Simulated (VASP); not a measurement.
Data:

```yaml
crystal:
  lattice:
    - [1.90549, -3.30041, 0.00000]
    - [1.90549, 3.30041, 0.00000]
    - [0.00000, 0.00000, 6.37768]
  atoms:
    - { symbol: Zr, position: [0.00000, 0.00000, 0.00000] }
    - { symbol: Se, position: [0.33333, 0.66667, 0.24474] }
    - { symbol: Se, position: [0.66667, 0.33333, 0.75526] }
```

Computed with r2SCAN meta-GGA, VASP's PBE PAW potentials (set 64) (plane waves; VASP 6.6.1). Settings: 400 eV cut-off, 8×8×4 Γ-centred mesh, tetrahedra with Blöchl corrections, potentials Zr_sv Se.

Question: What does the run give for the energy per atom (σ→0), band gap (over mesh and band path) with the smallest direct gap where there is one?

Answer: 
The band gap (over mesh and band path) is 0.76 eV. The smallest direct gap (over mesh and band path) is 1.43 eV and the energy per atom (σ→0) comes out as -18.704 eV/atom.

Only differences to runs with the same potentials and settings are physical.

The compound is ZrSe2 in the 1T layered structure. It was relaxed first, which changed the volume by +6 %.
